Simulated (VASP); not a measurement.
Output of a VASP run:

File OSZICAR:
```
       N       E                     dE             d eps       ncg     rms          rms(c)
DAV:   1     0.132880687268E+03    0.13288E+03   -0.95298E+03   720   0.850E+02
DAV:   2    -0.209991197852E+02   -0.15388E+03   -0.14924E+03  1064   0.186E+02
DAV:   3    -0.319365399112E+02   -0.10937E+02   -0.10875E+02   864   0.581E+01
DAV:   4    -0.321928266841E+02   -0.25629E+00   -0.25545E+00   936   0.102E+01
DAV:   5    -0.322010634246E+02   -0.82367E-02   -0.82333E-02   860   0.174E+00    0.167E+01
DAV:   6    -0.314092288395E+02    0.79183E+00   -0.13981E+00   852   0.558E+00    0.100E+01
DAV:   7    -0.313042307412E+02    0.10500E+00   -0.91301E-01   796   0.466E+00    0.258E+00
DAV:   8    -0.313023566369E+02    0.18741E-02   -0.98082E-02   860   0.176E+00    0.803E-01
DAV:   9    -0.313024228651E+02   -0.66228E-04   -0.40002E-03   824   0.409E-01    0.390E-01
DAV:  10    -0.313025555410E+02   -0.13268E-03   -0.12549E-03   880   0.195E-01    0.172E-01
DAV:  11    -0.313026365757E+02   -0.81035E-04   -0.16372E-04   820   0.888E-02    0.571E-02
DAV:  12    -0.313026451230E+02   -0.85473E-05   -0.25301E-05  1112   0.259E-02    0.276E-02
DAV:  13    -0.313026518809E+02   -0.67579E-05   -0.13337E-05   852   0.216E-02    0.194E-02
DAV:  14    -0.313026518040E+02    0.76969E-07   -0.60849E-07   544   0.522E-03
   1 F= -.31302652E+02 E0= -.31302652E+02  d E =-.206757E-12
```

File OUTCAR:
```
------------------------ aborting loop because EDIFF is reached ----------------------------------------
  FORCE on cell =-STRESS in cart. coord.  units (eV):
  Direction    XX          YY          ZZ          XY          YZ          ZX
  --------------------------------------------------------------------------------------
  Total       -2.2568336     -2.0696912     -3.8637949     -0.0000000      0.0000000      0.0000000
  in kB      -21.5221099    -19.7374416    -36.8467650     -0.0000000      0.0000000      0.0000000
  external PRESSURE =     -26.0354388 kB  Pullay stress =       0.0000000 kB
  volume of cell :      168.01
      direct lattice vectors                 reciprocal lattice vectors
    -2.942533000  5.026337000  2.839830000     0.000000000  0.099476020  0.176066877
     2.942533000 -5.026337000  2.839830000     0.169921629  0.000000000  0.176066877
     2.942533000  5.026337000 -2.839830000     0.169921629  0.099476020  0.000000000
 POSITION                                       TOTAL-FORCE (eV/Angst)
 -----------------------------------------------------------------------------------
      0.00000      0.00000      4.25975        -0.000000     -0.000000      0.000000
      0.00000      0.00000      1.41992        -0.000000      0.000000      0.000000
      1.75705      3.86777      2.83983         0.519881      0.502481     -0.000000
      1.18549      1.15857      0.00000        -0.519881     -0.502481      0.000000
      1.75705      6.18491      0.00000         0.519881     -0.502481      0.000000
      1.18549     -1.15857      2.83983        -0.519881      0.502481     -0.000000
 -----------------------------------------------------------------------------------
    total drift:                               -0.000000     -0.000000     -0.000000
  FREE ENERGIE OF THE ION-ELECTRON SYSTEM (eV)
  ---------------------------------------------------
  free  energy   TOTEN  =       -31.3026518040 eV

  energy  without entropy=      -31.3026518039  energy(sigma->0) =      -31.30265180
```
(Selected blocks of OUTCAR.)

File POSCAR:
```
SiS2
1
   -2.9425330000     5.0263370000     2.8398300000
    2.9425330000    -5.0263370000     2.8398300000
    2.9425330000     5.0263370000    -2.8398300000
Si S
2 4
Direct
  0.7500000000   0.7500000000   0.0000000000
  0.2500000000   0.2500000000   0.0000000000
  0.8847500000   0.7985600000   0.6833100000
  0.1152500000   0.2014400000   0.3166900000
  0.6152500000   0.2985600000   0.9138100000
  0.3847500000   0.7014400000   0.0861900000
```

Question: Write an INCAR and KPOINTS that could have produced this output.

Answer: Several could match; the one computed here: the input of the run itself, PBE GGA, plane waves, VASP's PBE PAW potentials (set 64).

### INCAR
```
ALGO=Normal
EDIFF=1E-6
ENCUT=300
GGA=PE
ISIF=2
ISMEAR=-1
LASPH=.TRUE.
LCHARG=.FALSE.
LREAL=.FALSE.
LWAVE=.FALSE.
NELM=100
PREC=Accurate
SIGMA=0.01
SYSTEM=SiS2
```

KPOINTS:
```
Automatic
0
gamma
 4 4 4
0 0 0
```

POTCAR, in this order: Si S (PBE.64 set). Program: vasp_std.

The structure comes from a computed database's SiS2 entry; how it stands against other phases isn't given here. The cell was not relaxed at this level.
